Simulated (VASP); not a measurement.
VASP 6.6.1 run: SrZrO3

INCAR

```
ENCUT = 520
ISMEAR = -1
SIGMA = 0.02
PREC = Accurate
NELM = 53
NSW = 0
GGA = PE
LCHARG = .FALSE.
LWAVE = .FALSE.
LREAL = .FALSE.
EDIFF = 1E-7
IBRION = -1
LASPH = .TRUE.
NELECT = 41
NBANDS = 28
ISIF = 2
```

KPOINTS

```
KPOINTS created by Atomic Simulation Environment
0
Gamma
6 6 6
0 0 0
```

POSCAR

```
Sr Zr O
 1.0000000000000000
     4.1476675935041571    0.0000000000000000    0.0000000000000000
     0.0000000000000000    4.1476675935041571    0.0000000000000000
     0.0000000000000000    0.0000000000000000    4.1476675935041571
 Sr  Zr  O
   1   1   3
Cartesian
 -0.0000000000000000  0.0000000000000000  0.0000000000000000
  2.0738337967520790  2.0738337967520790  2.0738337967520790
  2.0738337967520790  2.0738337967520790  0.0000000000000000
  2.0738337967520790  0.0000000000000000  2.0738337967520790
  0.0000000000000000  2.0738337967520790  2.0738337967520790
```

The recommended PBE PAW datasets give the neutral cell 40 valence electrons.

Command

```
mpirun -np 1 vasp_std
```

Predict the outcome of this run.

It converged. Results: pressure 25.9 GPa.

OSZICAR

```
N       E                     dE             d eps       ncg     rms          rms(c)
DAV:   1     0.318688792140E+03    0.31869E+03   -0.22953E+04  1120   0.145E+03
DAV:   2    -0.199295443968E+02   -0.33862E+03   -0.33163E+03  1360   0.367E+02
DAV:   3    -0.398485941176E+02   -0.19919E+02   -0.19723E+02  1788   0.807E+01
DAV:   4    -0.403705574583E+02   -0.52196E+00   -0.51815E+00  1580   0.107E+01
DAV:   5    -0.403805227405E+02   -0.99653E-02   -0.99617E-02  1584   0.126E+00    0.318E+01
DAV:   6    -0.334615825844E+02    0.69189E+01   -0.37955E+01  1352   0.351E+01    0.173E+01
DAV:   7    -0.333113262772E+02    0.15026E+00   -0.24671E+00  1432   0.908E+00    0.120E+01
DAV:   8    -0.332913826392E+02    0.19944E-01   -0.30843E-01  1468   0.421E+00    0.126E+00
DAV:   9    -0.332855494024E+02    0.58332E-02   -0.59971E-02  1572   0.135E+00    0.499E-01
DAV:  10    -0.332863626979E+02   -0.81330E-03   -0.43951E-03  1528   0.486E-01    0.194E-01
DAV:  11    -0.332864812715E+02   -0.11857E-03   -0.29217E-04  1508   0.130E-01    0.528E-02
DAV:  12    -0.332865165220E+02   -0.35250E-04   -0.77979E-05  1544   0.663E-02    0.324E-02
DAV:  13    -0.332865138311E+02    0.26909E-05   -0.74755E-06  1572   0.215E-02    0.906E-03
DAV:  14    -0.332865135894E+02    0.24170E-06   -0.35590E-06  1560   0.118E-02    0.484E-03
DAV:  15    -0.332865136568E+02   -0.67415E-07   -0.42181E-07  1324   0.438E-03
   1 F= -.33286514E+02 E0= -.33284949E+02  d E =-.312837E-02
```

Standard output (part)

```
POSCAR found type information on POSCAR SrZrO
 POSCAR found :  3 types and       5 ions
 LDA part: xc-table for (Slater+PW92), standard interpolation
 POSCAR, INCAR and KPOINTS ok, starting setup
 WAVECAR not read
 entering main loop
 the old and the new charge density differ
    0.318E+01
```

The cell is charged and sits in a uniform background.

On sound settings PBE gives a gap of 3.35 eV on its mesh and a pressure of 3.1 GPa for the intended cell.

Cost: the VASP run behind this (5 atoms in its input) took 36 s on one MPI rank of Intel Xeon Platinum 8488C. The host was shared, so the time is rough.
